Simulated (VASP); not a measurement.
Method: r2SCAN meta-GGA, VASP's PBE PAW potentials (set 64) (plane waves; VASP).

VASP input:

**KPOINTS**
```
Regular mesh
0
G
 7 7 4
```

### POSCAR
```
TiS2
1
    1.7070639652    -2.9567218926     0.0000000000
    1.7070639652     2.9567218926    -0.0000000000
   -0.0000000000     0.0000000000     5.7798088536
Ti S
1 2
Direct
  0.0000000000   0.0000000000   0.0000000000
  0.3333330000   0.6666670000   0.2422105236
  0.6666670000   0.3333330000   0.7577894764
```

**INCAR**
```
# general
SYSTEM   =  TiS2
PREC     =  Accurate
ENCUT    =  400
LREAL    =  .FALSE.
LASPH    =  .TRUE.

# electronic loop
EDIFF    =  1E-6   # SCF stop (eV)
NELM     =  100   # most electronic steps
ALGO     =  Normal   # blocked Davidson
LMAXMIX  =  4   # l cut-off of mixed one-centre charges
LMIXTAU  =  .TRUE.

# smearing
ISMEAR   =  0   # Gaussian
SIGMA    =  0.05   # width (eV)

# functional
METAGGA  =  R2SCAN

# ions
IBRION   =  2   # conjugate gradients
NSW      =  60   # most ionic steps
ISIF     =  3   # ions, shape and volume
EDIFFG   =  -0.02

# output
LWAVE    =  .FALSE.
LCHARG   =  .FALSE.
```

POTCAR, in this order: Ti_sv S (PBE.64 set). Program: vasp_std.

The run wrote:

**OSZICAR**
```
...
DAV:   9    -0.334676172276E+02    0.21140E-05   -0.14988E-05  1032   0.349E-02    0.688E-03
DAV:  10    -0.334676123435E+02    0.48841E-05   -0.60658E-07   520   0.863E-03    0.103E-02
DAV:  11    -0.334676165500E+02   -0.42064E-05   -0.10588E-06   464   0.104E-02    0.258E-03
DAV:  12    -0.334676195654E+02   -0.30155E-05   -0.32408E-07   448   0.600E-03    0.870E-04
DAV:  13    -0.334676190002E+02    0.56526E-06   -0.66583E-08   448   0.298E-03
   3 F= -.33467619E+02 E0= -.33467618E+02  d E =-.196673E-02
       N       E                     dE             d eps       ncg     rms          rms(c)
DAV:   1    -0.334688367996E+02   -0.12172E-02   -0.45990E-02   912   0.211E+00    0.257E-01
DAV:   2    -0.334683705102E+02    0.46629E-03   -0.10637E-02   984   0.103E+00    0.143E-01
DAV:   3    -0.334681400312E+02    0.23048E-03   -0.24260E-03  1136   0.386E-01    0.565E-02
DAV:   4    -0.334681050632E+02    0.34968E-04   -0.33344E-04   960   0.165E-01    0.301E-02
DAV:   5    -0.334681155126E+02   -0.10449E-04   -0.27516E-05  1136   0.400E-02    0.174E-02
DAV:   6    -0.334681082023E+02    0.73102E-05   -0.20124E-05  1248   0.334E-02    0.953E-03
DAV:   7    -0.334681149437E+02   -0.67413E-05   -0.55860E-06   912   0.264E-02    0.323E-03
DAV:   8    -0.334681069973E+02    0.79464E-05   -0.55071E-06   912   0.220E-02    0.205E-03
DAV:   9    -0.334681117126E+02   -0.47153E-05   -0.16468E-06   512   0.136E-02    0.105E-03
DAV:  10    -0.334681113471E+02    0.36542E-06   -0.14551E-07   456   0.390E-03
   4 F= -.33468111E+02 E0= -.33468111E+02  d E =-.492347E-03
       N       E                     dE             d eps       ncg     rms          rms(c)
DAV:   1    -0.334737820619E+02   -0.56703E-02   -0.32835E-01   912   0.564E+00    0.689E-01
DAV:   2    -0.334705807550E+02    0.32013E-02   -0.77809E-02  1000   0.277E+00    0.385E-01
DAV:   3    -0.334688467925E+02    0.17340E-02   -0.17441E-02  1120   0.104E+00    0.151E-01
DAV:   4    -0.334685999988E+02    0.24679E-03   -0.22701E-03   976   0.430E-01    0.793E-02
DAV:   5    -0.334686432685E+02   -0.43270E-04   -0.18254E-04  1136   0.104E-01    0.461E-02
DAV:   6    -0.334686436154E+02   -0.34697E-06   -0.15740E-04  1256   0.937E-02    0.243E-02
DAV:   7    -0.334686669032E+02   -0.23288E-04   -0.43015E-05   912   0.730E-02    0.925E-03
DAV:   8    -0.334686423651E+02    0.24538E-04   -0.36609E-05   976   0.575E-02    0.605E-03
DAV:   9    -0.334686618139E+02   -0.19449E-04   -0.12548E-05   936   0.359E-02    0.361E-03
DAV:  10    -0.334686606177E+02    0.11962E-05   -0.65502E-07   472   0.767E-03    0.104E-03
DAV:  11    -0.334686625135E+02   -0.18958E-05   -0.10894E-07   472   0.296E-03    0.758E-04
DAV:  12    -0.334686611276E+02    0.13859E-05   -0.99926E-08   472   0.277E-03    0.464E-04
DAV:  13    -0.334686619572E+02   -0.82962E-06   -0.26835E-08   456   0.157E-03
   5 F= -.33468662E+02 E0= -.33468662E+02  d E =-.104296E-02
       N       E                     dE             d eps       ncg     rms          rms(c)
DAV:   1    -0.334704491871E+02   -0.17881E-02   -0.73554E-02   896   0.299E+00    0.328E-01
DAV:   2    -0.334698331150E+02    0.61607E-03   -0.23685E-02  1056   0.144E+00    0.219E-01
DAV:   3    -0.334691448008E+02    0.68831E-03   -0.52395E-03  1136   0.549E-01    0.844E-02
DAV:   4    -0.334690589239E+02    0.85877E-04   -0.74864E-04  1288   0.209E-01    0.441E-02
DAV:   5    -0.334690632254E+02   -0.43015E-05   -0.46007E-05  1064   0.618E-02    0.226E-02
DAV:   6    -0.334690449471E+02    0.18278E-04   -0.62940E-05  1120   0.710E-02    0.130E-02
DAV:   7    -0.334690647707E+02   -0.19824E-04   -0.29201E-05   936   0.531E-02    0.595E-03
DAV:   8    -0.334690624188E+02    0.23519E-05   -0.37624E-06   888   0.192E-02    0.331E-03
DAV:   9    -0.334690646320E+02   -0.22132E-05   -0.51333E-07   456   0.825E-03    0.189E-03
DAV:  10    -0.334690624921E+02    0.21399E-05   -0.42540E-07   472   0.732E-03    0.499E-04
DAV:  11    -0.334690640041E+02   -0.15120E-05   -0.79479E-08   464   0.320E-03    0.377E-04
DAV:  12    -0.334690640111E+02   -0.70272E-08   -0.18728E-08   472   0.164E-03
   6 F= -.33469064E+02 E0= -.33469064E+02  d E =-.402054E-03
       N       E                     dE             d eps       ncg     rms          rms(c)
DAV:   1    -0.334822647347E+02   -0.13201E-01   -0.65905E-01   896   0.894E+00    0.993E-01
DAV:   2    -0.334771514579E+02    0.51133E-02   -0.22151E-01  1080   0.439E+00    0.667E-01
DAV:   3    -0.334705835519E+02    0.65679E-02   -0.47917E-02  1136   0.166E+00    0.253E-01
DAV:   4    -0.334698062899E+02    0.77726E-03   -0.63273E-03  1288   0.595E-01    0.127E-01
DAV:   5    -0.334698028587E+02    0.34311E-05   -0.36182E-04  1056   0.182E-01    0.669E-02
DAV:   6    -0.334697014207E+02    0.10144E-03   -0.60155E-04  1120   0.221E-01    0.375E-02
DAV:   7    -0.334698616199E+02   -0.16020E-03   -0.26915E-04   920   0.159E-01    0.178E-02
DAV:   8    -0.334698655111E+02   -0.38912E-05   -0.27284E-05  1016   0.517E-02    0.936E-03
DAV:   9    -0.334698707790E+02   -0.52679E-05   -0.43597E-06  1008   0.229E-02    0.527E-03
DAV:  10    -0.334698655969E+02    0.51821E-05   -0.40659E-06   912   0.213E-02    0.122E-03
DAV:  11    -0.334698714489E+02   -0.58520E-05   -0.56381E-07   472   0.910E-03    0.964E-04
DAV:  12    -0.334698706049E+02    0.84406E-06   -0.98387E-08   472   0.407E-03
   7 F= -.33469871E+02 E0= -.33469871E+02  d E =-.120865E-02
       N       E                     dE             d eps       ncg     rms          rms(c)
DAV:   1    -0.335189353233E+02   -0.49064E-01   -0.26079E+00   896   0.177E+01    0.201E+00
DAV:   2    -0.335016363121E+02    0.17299E-01   -0.94255E-01  1080   0.900E+00    0.137E+00
DAV:   3    -0.334727400578E+02    0.28896E-01   -0.19663E-01  1128   0.340E+00    0.504E-01
DAV:   4    -0.334695977463E+02    0.31423E-02   -0.22804E-02  1232   0.107E+00    0.236E-01
DAV:   5    -0.334695942794E+02    0.34669E-05   -0.14649E-03  1032   0.380E-01    0.130E-01
DAV:   6    -0.334692656757E+02    0.32860E-03   -0.26440E-03  1120   0.468E-01    0.726E-02
DAV:   7    -0.334698792146E+02   -0.61354E-03   -0.11305E-03   928   0.321E-01    0.353E-02
DAV:   8    -0.334699215757E+02   -0.42361E-04   -0.91988E-05  1032   0.957E-02    0.170E-02
DAV:   9    -0.334699245965E+02   -0.30208E-05   -0.19889E-05  1064   0.468E-02    0.102E-02
DAV:  10    -0.334699204951E+02    0.41014E-05   -0.15558E-05   912   0.415E-02    0.232E-03
DAV:  11    -0.334699338337E+02   -0.13339E-04   -0.23076E-06   688   0.170E-02    0.172E-03
DAV:  12    -0.334699316006E+02    0.22331E-05   -0.30101E-07   448   0.704E-03    0.705E-04
DAV:  13    -0.334699325626E+02   -0.96200E-06   -0.11037E-07   448   0.377E-03
   8 F= -.33469933E+02 E0= -.33469932E+02  d E =-.127061E-02
       N       E                     dE             d eps       ncg     rms          rms(c)
DAV:   1    -0.334805834159E+02   -0.10652E-01   -0.55185E-01   896   0.814E+00    0.883E-01
DAV:   2    -0.334752679406E+02    0.53155E-02   -0.16386E-01  1048   0.380E+00    0.580E-01
DAV:   3    -0.334707711813E+02    0.44968E-02   -0.37632E-02  1128   0.147E+00    0.228E-01
DAV:   4    -0.334701031601E+02    0.66802E-03   -0.62536E-03  1296   0.615E-01    0.129E-01
DAV:   5    -0.334700368957E+02    0.66264E-04   -0.45142E-04  1024   0.179E-01    0.628E-02
DAV:   6    -0.334700435951E+02   -0.66994E-05   -0.44158E-04  1136   0.184E-01    0.370E-02
DAV:   7    -0.334701087217E+02   -0.65127E-04   -0.22943E-04   912   0.148E-01    0.154E-02
DAV:   8    -0.334701410323E+02   -0.32311E-04   -0.43362E-05   944   0.644E-02    0.943E-03
DAV:   9    -0.334701369979E+02    0.40344E-05   -0.56938E-06  1024   0.264E-02    0.466E-03
DAV:  10    -0.334701450703E+02   -0.80724E-05   -0.33763E-06   912   0.196E-02    0.122E-03
DAV:  11    -0.334701419251E+02    0.31452E-05   -0.34160E-07   448   0.751E-03    0.932E-04
DAV:  12    -0.334701427332E+02   -0.80808E-06   -0.13260E-07   448   0.447E-03
   9 F= -.33470143E+02 E0= -.33470143E+02  d E =-.148078E-02
```

File OUTCAR:
```
------------------------ aborting loop because EDIFF is reached ----------------------------------------
  FORCE on cell =-STRESS in cart. coord.  units (eV):
  Direction    XX          YY          ZZ          XY          YZ          ZX
  --------------------------------------------------------------------------------------
  Total       -0.0523449     -0.0523449     -0.0525836      0.0000000      0.0000000      0.0000000
  in kB       -1.3923116     -1.3923119     -1.3986612      0.0000000      0.0000000      0.0000000
  external PRESSURE =      -1.3944282 kB  Pullay stress =       0.0000000 kB
  volume of cell :       60.23
      direct lattice vectors                 reciprocal lattice vectors
     1.715155788 -2.970737346  0.000000000     0.291518708 -0.168308383 -0.000000000
     1.715155788  2.970737346 -0.000000000     0.291518708  0.168308383  0.000000000
     0.000000000 -0.000000000  5.910855880     0.000000000  0.000000000  0.169180237
 POSITION                                       TOTAL-FORCE (eV/Angst)
 -----------------------------------------------------------------------------------
      0.00000      0.00000      0.00000         0.000000      0.000000      0.000000
      1.71516      0.99025      1.40121        -0.000000     -0.000000     -0.019729
      1.71516     -0.99025      4.50965         0.000000     -0.000000      0.019729
 -----------------------------------------------------------------------------------
    total drift:                                0.000000     -0.000000      0.000000
  FREE ENERGIE OF THE ION-ELECTRON SYSTEM (eV)
  ---------------------------------------------------
  free  energy   TOTEN  =       -33.4701427332 eV

  energy  without entropy=      -33.4701424988  energy(sigma->0) =      -33.47014262

 reached required accuracy - stopping structural energy minimisation
```
(Selected blocks of OUTCAR.)

**CONTCAR**
```
TiS2
   1.00000000000000
     1.7151557878103016   -2.9707373457606034    0.0000000000000000
     1.7151557878103016    2.9707373457606034   -0.0000000000000000
     0.0000000000000000   -0.0000000000000000    5.9108558797178574
  Ti              S
     1     2
Direct
     0.0000000000000000    0.0000000000000000    0.0000000000000000
     0.3333330000000032    0.6666669999999968    0.2370564290128041
     0.6666669999999968    0.3333330000000032    0.7629435709871959
```

Energy and stress use the plane-wave basis of the starting cell.

The compound is TiS2 in the 1T layered structure. This run relaxes it. Symmetry was kept, so distortions that lower it aren't found. The start is the result of an earlier pass.
